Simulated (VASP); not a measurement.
# NiO with PBE + D3(BJ) + U: from relaxation to properties, part 3 of 10

What structure does NiO take at this level, and what are its properties? The start is a cell from a database of measured crystal structures.

VASP 6.6.1, plane waves and PAW; the level of theory is named at each step.

So far, gap on the k-mesh (eV): step 2 (magnetic order: ferromagnetic) 1.92; step 3 (magnetic order: antiferromagnetic, q = (0, 0, 1/2)) 3.16.

## (4) Magnetic order: antiferromagnetic, q = (1/2, 1/2, 0)

Level of this step: PBE with D3(BJ), DFT+U (Ni d 5 eV), spin-polarised from an antiferromagnetic start; plane waves and PAW (Ni, O) (VASP).

Next, a pattern with opposite moments, which needs a doubled cell; q is given in the reciprocal vectors of the primitive cell.

File INCAR:

```
SYSTEM = NiO
PREC = Accurate
ENCUT = 520
EDIFF = 1E-06
NELM = 100
ISMEAR = 0
SIGMA = 0.05
LREAL = .FALSE.
ALGO = Normal
GGA = PE
IVDW = 12
NBANDS = 24
ISPIN = 2
MAGMOM = 1 -1 0 0
LDAU = .TRUE.
LDAUTYPE = 2
LDAUL = 2 -1
LDAUU = 5 0
LDAUJ = 0 0
LDAUPRINT = 1
LASPH = .TRUE.
LMAXMIX = 4
LORBIT = 11
LWAVE = .FALSE.
LCHARG = .FALSE.
KPAR = 4
ISIF = 2
```

File POSCAR:

```
NiO
1.0
    0.0000000000      4.1718032828      4.1718032828
    2.0859016414      2.0859016414      4.1718032828
    2.0859016414      2.0859016414      0.0000000000
Ni O
2 2
Direct
    0.0000000000      0.0000000000      0.0000000000
    0.5000000000      0.0000000000      0.0000000000
    0.0000000000      0.5000000000      0.5000000000
    0.5000000000      0.5000000000      0.5000000000
```

File KPOINTS:

```
Automatic mesh
0
Gamma
9 9 9
0 0 0
```

PAW data sets: Ni and O (PBE family, release 64).

On the command line:

```
$ mpirun -np 4 vasp_std
```

Log:

```text
[... set-up lines as in an earlier step ...]
 entering main loop
       N       E                     dE             d eps       ncg     rms          rms(c)
DAV:   1     0.246771088586E+03    0.24677E+03   -0.15402E+04  7432   0.178E+03
DAV:   2     0.375434978581E+01   -0.24302E+03   -0.22099E+03  7672   0.358E+02
DAV:   3    -0.194044394754E+02   -0.23159E+02   -0.22271E+02  8344   0.128E+02
DAV:   4    -0.197979235872E+02   -0.39348E+00   -0.39295E+00  8152   0.170E+01
DAV:   5    -0.198064655773E+02   -0.85420E-02   -0.85416E-02  8568   0.242E+00    0.230E+01
DAV:   6    -0.196013242183E+02    0.20514E+00   -0.22867E+01  9840   0.994E+01    0.250E+01
DAV:   7    -0.202297116357E+02   -0.62839E+00   -0.39836E+00  8560   0.365E+01    0.129E+01
DAV:   8    -0.205060088032E+02   -0.27630E+00   -0.56124E-01 10056   0.917E+00    0.853E+00
DAV:   9    -0.206333932764E+02   -0.12738E+00   -0.84502E-02  9488   0.106E+01    0.931E-01
DAV:  10    -0.206459718234E+02   -0.12579E-01   -0.58470E-02 10680   0.324E+00    0.383E-01
DAV:  11    -0.206462993749E+02   -0.32755E-03   -0.77759E-03  8768   0.158E+00    0.146E-01
DAV:  12    -0.206466121011E+02   -0.31273E-03   -0.60244E-04  9056   0.331E-01    0.841E-02
DAV:  13    -0.206467426572E+02   -0.13056E-03   -0.14312E-04 10136   0.200E-01    0.267E-02
DAV:  14    -0.206467535372E+02   -0.10880E-04   -0.46762E-05  8504   0.681E-02    0.870E-03
DAV:  15    -0.206467537456E+02   -0.20836E-06   -0.19766E-06  5816   0.157E-02
   1 F= -.21712025E+02 E0= -.21712025E+02  d E =-.705855E-20  mag=    -0.0000
```

It took 27 s on 4 MPI ranks of Intel Xeon 6975P-C (Granite Rapids), shared host; peak memory 1.2 GiB.

From OUTCAR (step 4):

```text
  LATTYP: Found a simple tetragonal cell.
 ALAT       =     2.9499103910
 C/A-ratio  =     1.4142135624

 Subroutine GETGRP returns: Found 16 space group operations
 (whereof 16 operations were pure point group operations)

The static configuration has the point symmetry D_4h.

 Found     75 irreducible k-points:

   k-points           NKPTS =     75   k-points in BZ     NKDIM =     75   number of bands    NBANDS=     24

   dimension x,y,z NGX =    48 NGY =   40 NGZ =   24
   dimension x,y,z NGXF=    96 NGYF=   80 NGZF=   48

   ENCUT  =  520.0 eV  38.22 Ry    6.18 a.u.  10.97  9.50  5.48*2*pi/ulx,y,z

   NELECT =      32.0000    total number of electrons

atom =   1  type =  1  l = 2

 onsite density matrix

spin component  1

  0.9804  0.0000  0.0000 -0.0000 -0.0000
  0.0000  0.9804 -0.0000  0.0000  0.0000
  0.0000 -0.0000  1.0323  0.0000  0.0000
 -0.0000  0.0000  0.0000  0.9804  0.0000
 -0.0000  0.0000  0.0000  0.0000  1.0323

spin component  2

  0.9781  0.0000 -0.0000 -0.0000 -0.0000
  0.0000  0.9783  0.0000  0.0000 -0.0000
 -0.0000  0.0000  0.1507 -0.0000  0.0000
 -0.0000  0.0000 -0.0000  0.9783 -0.0000
 -0.0000 -0.0000  0.0000 -0.0000  0.1524

 occupancies and eigenvectors

  o =  0.1507  v =  0.0000  0.0000  0.0000  0.0000  0.0000  0.0000  0.0000  1.0000 -0.0000 -0.0000      0.0000  0.0000  0.0000  0.0000  0.0000  0.0000  0.0000  0.0000  0.0000  0.0000
  o =  0.1524  v =  0.0000  0.0000  0.0000  0.0000  0.0000  0.0000  0.0000 -0.0000  0.0000 -1.0000      0.0000  0.0000  0.0000  0.0000  0.0000  0.0000  0.0000  0.0000  0.0000  0.0000
  o =  0.9781  v =  0.0000  0.0000  0.0000  0.0000  0.0000  1.0000  0.0000  0.0000  0.0000  0.0000      0.0000  0.0000  0.0000  0.0000  0.0000  0.0000  0.0000  0.0000  0.0000  0.0000
  o =  0.9783  v =  0.0000  0.0000  0.0000  0.0000  0.0000  0.0000 -0.9991 -0.0000 -0.0434  0.0000      0.0000  0.0000  0.0000  0.0000  0.0000  0.0000  0.0000  0.0000  0.0000  0.0000
  o =  0.9783  v =  0.0000  0.0000  0.0000  0.0000  0.0000  0.0000  0.0434  0.0000 -0.9991 -0.0000      0.0000  0.0000  0.0000  0.0000  0.0000  0.0000  0.0000  0.0000  0.0000  0.0000
  o =  0.9804  v =  0.0000 -0.9917 -0.0000  0.1287 -0.0000  0.0000  0.0000  0.0000  0.0000  0.0000      0.0000  0.0000  0.0000  0.0000  0.0000  0.0000  0.0000  0.0000  0.0000  0.0000
  o =  0.9804  v =  0.0000  0.1287  0.0000  0.9917  0.0000  0.0000  0.0000  0.0000  0.0000  0.0000      0.0000  0.0000  0.0000  0.0000  0.0000  0.0000  0.0000  0.0000  0.0000  0.0000
  o =  0.9804  v =  1.0000  0.0000  0.0000  0.0000  0.0000  0.0000  0.0000  0.0000  0.0000  0.0000      0.0000  0.0000  0.0000  0.0000  0.0000  0.0000  0.0000  0.0000  0.0000  0.0000
  o =  1.0323  v =  0.0000 -0.0000 -0.0000 -0.0000  1.0000  0.0000  0.0000  0.0000  0.0000  0.0000      0.0000  0.0000  0.0000  0.0000  0.0000  0.0000  0.0000  0.0000  0.0000  0.0000
  o =  1.0323  v =  0.0000 -0.0000  1.0000  0.0000  0.0000  0.0000  0.0000  0.0000  0.0000  0.0000      0.0000  0.0000  0.0000  0.0000  0.0000  0.0000  0.0000  0.0000  0.0000  0.0000

atom =   2  type =  1  l = 2

 onsite density matrix

spin component  1

  0.9781  0.0000 -0.0000 -0.0000  0.0000
  0.0000  0.9783  0.0000  0.0000 -0.0000
 -0.0000  0.0000  0.1507 -0.0000  0.0000
 -0.0000  0.0000 -0.0000  0.9783 -0.0000
  0.0000 -0.0000  0.0000 -0.0000  0.1524

spin component  2

  0.9804  0.0000  0.0000  0.0000  0.0000
  0.0000  0.9804 -0.0000  0.0000  0.0000
  0.0000 -0.0000  1.0323  0.0000  0.0000
  0.0000  0.0000  0.0000  0.9804  0.0000
  0.0000  0.0000  0.0000  0.0000  1.0323

 occupancies and eigenvectors

  o =  0.1507  v =  0.0000 -0.0000  1.0000 -0.0000 -0.0000  0.0000  0.0000  0.0000  0.0000  0.0000      0.0000  0.0000  0.0000  0.0000  0.0000  0.0000  0.0000  0.0000  0.0000  0.0000
  o =  0.1524  v =  0.0000  0.0000 -0.0000  0.0000 -1.0000  0.0000  0.0000  0.0000  0.0000  0.0000      0.0000  0.0000  0.0000  0.0000  0.0000  0.0000  0.0000  0.0000  0.0000  0.0000
  o =  0.9781  v =  1.0000  0.0000  0.0000  0.0000  0.0000  0.0000  0.0000  0.0000  0.0000  0.0000      0.0000  0.0000  0.0000  0.0000  0.0000  0.0000  0.0000  0.0000  0.0000  0.0000
  o =  0.9783  v =  0.0000 -0.1849  0.0000 -0.9828 -0.0000  0.0000  0.0000  0.0000  0.0000  0.0000      0.0000  0.0000  0.0000  0.0000  0.0000  0.0000  0.0000  0.0000  0.0000  0.0000
  o =  0.9783  v =  0.0000 -0.9828  0.0000  0.1849 -0.0000  0.0000  0.0000  0.0000  0.0000  0.0000      0.0000  0.0000  0.0000  0.0000  0.0000  0.0000  0.0000  0.0000  0.0000  0.0000
  o =  0.9804  v =  0.0000  0.0000  0.0000  0.0000  0.0000  0.0000 -1.0000 -0.0000  0.0073 -0.0000      0.0000  0.0000  0.0000  0.0000  0.0000  0.0000  0.0000  0.0000  0.0000  0.0000
  o =  0.9804  v =  0.0000  0.0000  0.0000  0.0000  0.0000  0.0000  0.0073 -0.0000  1.0000  0.0000      0.0000  0.0000  0.0000  0.0000  0.0000  0.0000  0.0000  0.0000  0.0000  0.0000
  o =  0.9804  v =  0.0000  0.0000  0.0000  0.0000  0.0000  1.0000  0.0000  0.0000  0.0000  0.0000      0.0000  0.0000  0.0000  0.0000  0.0000  0.0000  0.0000  0.0000  0.0000  0.0000
  o =  1.0323  v =  0.0000  0.0000  0.0000  0.0000  0.0000  0.0000  0.0000 -0.0000  0.0000 -1.0000      0.0000  0.0000  0.0000  0.0000  0.0000  0.0000  0.0000  0.0000  0.0000  0.0000
  o =  1.0323  v =  0.0000  0.0000  0.0000  0.0000  0.0000  0.0000 -0.0000  1.0000  0.0000 -0.0000      0.0000  0.0000  0.0000  0.0000  0.0000  0.0000  0.0000  0.0000  0.0000  0.0000

 E-fermi :   7.4189

 spin component 1
 k-point     1 :       0.0000    0.0000    0.0000
  band No.  band energies     occupation
    ...
     12       4.1753      1.00000
     13       4.1753      1.00000
     14       5.5734      1.00000
     15       5.5848      1.00000
     16       5.5848      1.00000
     17       9.1560      0.00000
     18       9.4186      0.00000
     19       9.7821      0.00000
     20      14.2799      0.00000
     21      18.8961      0.00000
    ...

 k-point     2 :       0.1111    0.0000    0.0000
  band No.  band energies     occupation
    ...
     12       4.1670      1.00000
     13       4.3313      1.00000
     14       5.1568      1.00000
     15       5.6013      1.00000
     16       5.6036      1.00000
     17       9.4378      0.00000
     18       9.4752      0.00000
     19      10.4247      0.00000
     20      14.6771      0.00000
     21      18.7596      0.00000
    ...

 k-point     3 :       0.2222    0.0000    0.0000
  band No.  band energies     occupation
    ...
     12       4.3584      1.00000
     13       4.3756      1.00000
     14       4.6517      1.00000
     15       5.6499      1.00000
     16       5.9377      1.00000
     17       9.5598      0.00000
     18      10.1038      0.00000
     19      11.7621      0.00000
     20      15.6545      0.00000
     21      18.2406      0.00000
    ...

 k-point     4 :       0.3333    0.0000    0.0000
  band No.  band energies     occupation
    ...
     12       4.2639      1.00000
     13       4.6565      1.00000
     14       4.7056      1.00000
     15       5.6322      1.00000
     16       6.5029      1.00000
     17       9.6192      0.00000
     18      10.8275      0.00000
     19      13.2161      0.00000
     20      16.8013      0.00000
     21      17.3536      0.00000
    ...

 Edisp (eV)   -1.06527

  Total       0.37686     0.37686     0.36271     0.00000    -0.00000     0.00000
  in kB      16.63220    16.63220    16.00773     0.00000    -0.00000     0.00000
  external pressure =       16.42 kB  Pullay stress =        0.00 kB

  energy-cutoff  :      520.00
  volume of cell :       36.30
      direct lattice vectors                 reciprocal lattice vectors
     0.000000000  4.171803283  4.171803283    -0.239704495  0.239704495  0.000000000
     2.085901641  2.085901641  4.171803283     0.239704495 -0.239704495  0.239704495
     2.085901641  2.085901641  0.000000000     0.239704495  0.239704495 -0.239704495

 POSITION                                       TOTAL-FORCE (eV/Angst)
 -----------------------------------------------------------------------------------
      0.00000      0.00000      0.00000         0.000000     -0.000000     -0.000000
      0.00000      2.08590      2.08590        -0.000000      0.000000      0.000000
      2.08590      2.08590      2.08590         0.000000      0.000000     -0.000000
      2.08590      4.17180      4.17180        -0.000000      0.000000     -0.000000
 -----------------------------------------------------------------------------------
    total drift:                                0.000000      0.000000      0.000000

  FREE ENERGIE OF THE ION-ELECTRON SYSTEM (eV)
  ---------------------------------------------------
  free  energy   TOTEN  =       -21.7120252801 eV

  energy  without entropy=      -21.7120252801  energy(sigma->0) =      -21.71202528

 total charge
# of ion       s       p       d       tot
------------------------------------------
    1        0.345   0.427   8.217   8.989
    2        0.345   0.427   8.217   8.989
    3        1.548   3.482   0.000   5.030
    4        1.548   3.482   0.000   5.030
--------------------------------------------------
tot          3.786   7.818  16.433  28.038

 magnetization (x)
# of ion       s       p       d       tot
------------------------------------------
    1        0.015   0.018   1.766   1.799
    2       -0.015  -0.018  -1.766  -1.799
    3       -0.007  -0.061   0.000  -0.068
    4        0.007   0.061   0.000   0.068
--------------------------------------------------
tot          0.000   0.000   0.000   0.000

[... 6 further parts left out ...]
```

This step gave:

```yaml
scf_cycles: 15
irreducible_k_points: 75
symmetry_operations: 16
free_energy_toten: -21.71 eV
fermi_energy: 7.419 eV
pressure: 1.642 GPa
valence_top_at_k: 0, 0.4444, 0
conduction_bottom_at_k: 0.4444, 0.4444, 0
least_direct_gap_at_k: 0.4444, -0.3333, 0.2222
gap_on_the_k_mesh: 2.042 eV
least_direct_gap_on_the_k_mesh: 2.663 eV
```

Spin moment in the PAW sphere by atom:

```tsv
atom	spin moment in the PAW sphere (μB)
Ni1	1.80
Ni2	-1.80
O3	-0.07
O4	0.07
```

The energy lies +5.7 meV an atom from the first pattern. The run ends antiferromagnetic with a largest moment of 1.80 μB, and the mesh shows a gap of 2.04 eV.

## (5) The orders side by side

This step: collinear orders at PBE, DFT+U (Ni d 5 eV); plane waves and PAW (VASP 6.6.1).

This step runs nothing: it gathers the runs above.

Patterns, by row:

```tsv
start	atoms	energy less that of the first (meV/atom)	largest site moment (μB)	end state
ferromagnetic	2	0	1.78	ferromagnetic
antiferromagnetic, q = (0, 0, 1/2)	4	-51.6	1.69	antiferromagnetic
antiferromagnetic, q = (1/2, 1/2, 0)	4	5.7	1.8	antiferromagnetic
```

The session goes on in the lowest magnetic state found: antiferromagnetic, q = (0, 0, 1/2). The next one lies 51.6 meV an atom higher.

[end of part 3 of 10]

[Lines on the potential files, build, host, timing and source positions are cut from VASP's logs without a mark.]

[Logs are printed without paths, hosts, clocks, repeated set-up lines and the standing remarks that a program may print on its own settings, such as how far it seeks lower states.]

[Hosts, paths, dates, database ids (printed as entryN), source tags and the programs' standing remarks are cut or masked in the printed files.]

[A measured line is paired with the nearest computed mode of its activity, which favours agreement.]

[In band tables of VASP the shares of atoms and orbitals are scaled to a sum of 1 inside the atoms' spheres.]
